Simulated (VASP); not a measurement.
All values below come from PBE GGA, VASP's PBE PAW potentials (set 64) (plane waves; VASP 6.6.1).

The input files of a VASP run:

KPOINTS:
```
Automatic mesh
0
Gamma
10 10 6
0 0 0
```

**POSCAR**
```
MnAs
10.9931350
  0.1658432834  -0.2872489499   0.0000000000
  0.1658432834   0.2872489499   0.0000000000
  0.0000000000   0.0000000000   0.5000000165
Mn As
2 2
direct
  0.0000000000   0.0000000000   0.5000000000
  0.0000000000   0.0000000000   0.0000000000
  0.3491669764   0.6508330236   0.2500000000
  0.6666670000   0.3333330000   0.7500000000
```

### INCAR
```
SYSTEM=MnAs
PREC=Accurate; ENCUT=480; LREAL=.FALSE.
LASPH=.TRUE.
EDIFF=1E-7; NELM=100; ALGO=Normal
LMAXMIX=4
ISMEAR=1; SIGMA=0.1
GGA=PE
MAGMOM=2*2.9 2*-0.1
ISPIN=2
ISIF=2
LWAVE=.FALSE.; LCHARG=.FALSE.; LORBIT=10
```

POTCAR, in this order: Mn_pv As (PBE.64 set). Program: vasp_std.

The resulting files:

**OUTCAR**
```
 ion  position               nearest neighbor table
   1  0.000  0.000  0.500-   3 2.47   3 2.47   4 2.51   4 2.51   4 2.51   3 2.60   2 2.75   2 2.75
  LATTYP: Found a hexagonal cell.
 ALAT       =     3.6462747967
 C/A-ratio  =     1.5074474603
 Subroutine PRICEL returns:
 Original cell was already a primitive cell.
 Subroutine GETGRP returns: Found  4 space group operations
The static configuration has the point symmetry C_1h.
 The point group associated with its full space group is C_2v.
The dynamic configuration has the point symmetry C_1h.
The overall configuration has the point symmetry C_1h.
 Subroutine INISYM returns: Found  4 space group operations
 Subroutine IBZKPT returns following result:
 Found    124 irreducible k-points:

 Following reciprocal coordinates:
            Coordinates               Weight
  0.000000  0.000000  0.000000      1.000000
  0.100000  0.000000  0.000000      4.000000
 -0.100000  0.100000  0.000000      2.000000
  0.200000  0.000000  0.000000      4.000000
 -0.200000  0.200000  0.000000      2.000000
  0.300000 -0.000000  0.000000      4.000000
 -0.300000  0.300000  0.000000      2.000000
  0.400000  0.000000  0.000000      4.000000
 -0.400000  0.400000  0.000000      2.000000
  0.500000  0.000000  0.000000      2.000000
  0.500000  0.500000  0.000000      1.000000
  0.100000  0.100000  0.000000      2.000000
 -0.100000  0.200000  0.000000      4.000000
  0.200000  0.100000  0.000000      4.000000
 -0.100000  0.300000  0.000000      4.000000
 -0.300000  0.200000  0.000000      4.000000
  0.300000  0.100000  0.000000      4.000000
 -0.100000  0.400000  0.000000      4.000000
 -0.400000  0.300000  0.000000      4.000000
  0.400000  0.100000  0.000000      4.000000
 -0.100000  0.500000  0.000000      4.000000
  0.500000  0.400000  0.000000      4.000000
...
```

**OSZICAR**
```
       N       E                     dE             d eps       ncg     rms          rms(c)
DAV:   1     0.330550966659E+03    0.33055E+03   -0.18983E+04 13128   0.147E+03
DAV:   2    -0.109218593723E+02   -0.34147E+03   -0.32986E+03 12510   0.419E+02
DAV:   3    -0.304746532459E+02   -0.19553E+02   -0.18949E+02 15096   0.106E+02
DAV:   4    -0.309121046590E+02   -0.43745E+00   -0.43588E+00 13244   0.150E+01
DAV:   5    -0.309177653809E+02   -0.56607E-02   -0.56590E-02 14462   0.201E+00    0.179E+01
DAV:   6    -0.320530585476E+02   -0.11353E+01   -0.42204E+01 13100   0.660E+01    0.213E+01
DAV:   7    -0.281472671093E+02    0.39058E+01   -0.16937E+01 12671   0.459E+01    0.527E+00
DAV:   8    -0.282427109035E+02   -0.95444E-01   -0.10953E+00 12858   0.561E+00    0.298E+00
DAV:   9    -0.282328613227E+02    0.98496E-02   -0.17450E-01 13248   0.357E+00    0.110E+00
DAV:  10    -0.282344295439E+02   -0.15682E-02   -0.18999E-02 13211   0.958E-01    0.589E-01
DAV:  11    -0.282348162041E+02   -0.38666E-03   -0.43456E-03 13741   0.578E-01    0.183E-01
DAV:  12    -0.282348858265E+02   -0.69622E-04   -0.53418E-04 15402   0.194E-01    0.524E-02
DAV:  13    -0.282348798129E+02    0.60136E-05   -0.69597E-05 13786   0.562E-02    0.236E-02
DAV:  14    -0.282348824870E+02   -0.26740E-05   -0.15227E-05 13748   0.335E-02    0.730E-03
DAV:  15    -0.282348816881E+02    0.79890E-06   -0.13132E-06 12968   0.846E-03    0.330E-03
DAV:  16    -0.282348813214E+02    0.36664E-06   -0.21092E-07  9748   0.311E-03    0.134E-03
DAV:  17    -0.282348812101E+02    0.11133E-06   -0.40633E-08  6543   0.143E-03    0.513E-04
DAV:  18    -0.282348812435E+02   -0.33383E-07   -0.93940E-09  6502   0.774E-04
   1 F= -.28234881E+02 E0= -.28234915E+02  d E =0.101706E-03  mag=     5.5715
```

### OUTCAR
```
------------------------ aborting loop because EDIFF is reached ----------------------------------------
  FORCE on cell =-STRESS in cart. coord.  units (eV):
  Direction    XX          YY          ZZ          XY          YZ          ZX
  --------------------------------------------------------------------------------------
  Total        0.6905010     -0.4566449      0.1759625      0.0000000      0.0000000      0.0000000
  in kB       17.4804996    -11.5602759      4.4546094      0.0000000      0.0000000      0.0000000
  external PRESSURE =       3.4582777 kB  Pullay stress =       0.0000000 kB
  volume of cell :       63.29
      direct lattice vectors                 reciprocal lattice vectors
     1.823137603 -3.157766485  0.000000000     0.274252475 -0.158339764  0.000000000
     1.823137603  3.157766485  0.000000000     0.274252475  0.158339764  0.000000000
     0.000000000  0.000000000  5.496567682     0.000000000  0.000000000  0.181931718
 POSITION                                       TOTAL-FORCE (eV/Angst)
 -----------------------------------------------------------------------------------
      0.00000      0.00000      2.74828         0.000000     -0.316750      0.043557
      0.00000      0.00000      0.00000         0.000000     -0.316750     -0.043557
      1.82314      0.95259      1.37414         0.000000      0.721198      0.000000
      1.82314     -1.05259      4.12243         0.000000     -0.087698      0.000000
 -----------------------------------------------------------------------------------
    total drift:                                0.000000      0.000059      0.000000
  FREE ENERGIE OF THE ION-ELECTRON SYSTEM (eV)
  ---------------------------------------------------
  free  energy   TOTEN  =       -28.2348812435 eV

  energy  without entropy=      -28.2349829493  energy(sigma->0) =      -28.23491515

 total charge

# of ion       s       p       d       tot
------------------------------------------
    1        0.293   6.271   5.125  11.689
    2        0.293   6.271   5.125  11.689
    3        1.215   1.540   0.064   2.819
    4        1.214   1.539   0.063   2.816
--------------------------------------------------
tot          3.016  15.621  10.376  29.013

 magnetization (x)

# of ion       s       p       d       tot
------------------------------------------
    1        0.030   0.024   2.806   2.860
    2        0.030   0.024   2.806   2.860
    3       -0.001  -0.125   0.007  -0.119
    4       -0.001  -0.125   0.007  -0.119
--------------------------------------------------
tot          0.059  -0.202   5.625   5.483
```
(Selected blocks of OUTCAR.)

The compound is MnAs in the NiAs type structure. This cell was strained or had an atom moved on purpose.
